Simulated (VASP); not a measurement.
Given:

```
CELL_PARAMETERS angstrom
      3.72058     0.00000     0.00000
     -1.86029     3.22211     0.00000
      0.00000     0.00000     5.18557
ATOMIC_POSITIONS crystal
  Rh 0.00000 0.00000 0.00000
  Rh 0.00000 0.00000 0.50000
  C  0.33333 0.66667 0.25000
  C  0.66667 0.33333 0.75000
```

Level of theory: PBE GGA, VASP's PBE PAW potentials (set 64) (plane waves; VASP). Run with 520 eV cut-off, 5×5×4 Γ-centred mesh, Gaussian smearing of 0.050 eV, potentials Rh_pv C.

Energy and stress use the plane-wave basis of the starting cell.

The ions, cell shape and volume are relaxed. Give the cell that the relaxation ends in.

```
CELL_PARAMETERS angstrom
      3.04297     0.00000     0.00000
     -1.52148     2.63529     0.00000
      0.00000     0.00000     5.15206
ATOMIC_POSITIONS crystal
  Rh 0.00000 0.00000 0.00000
  Rh 0.00000 0.00000 0.50000
  C  0.33333 0.66667 0.25000
  C  0.66667 0.33333 0.75000
```
Space group P6_3/mmc (194), at a tolerance of 0.03 Å.

How do energy and volume change from the first to the last step?

The energy (σ→0) changes by -1147.0 meV/atom and the volume by -33.5 %, in 11 ionic steps.

The structure was generated: RhC was put into the NiAs type (P6_3/mmc), which need not be its known phase. This run relaxes it. Symmetry was kept, so distortions that lower it aren't found. The k-mesh is coarse (spacing up to 0.48 per Å, 2π included), so the numbers may not be converged in it.
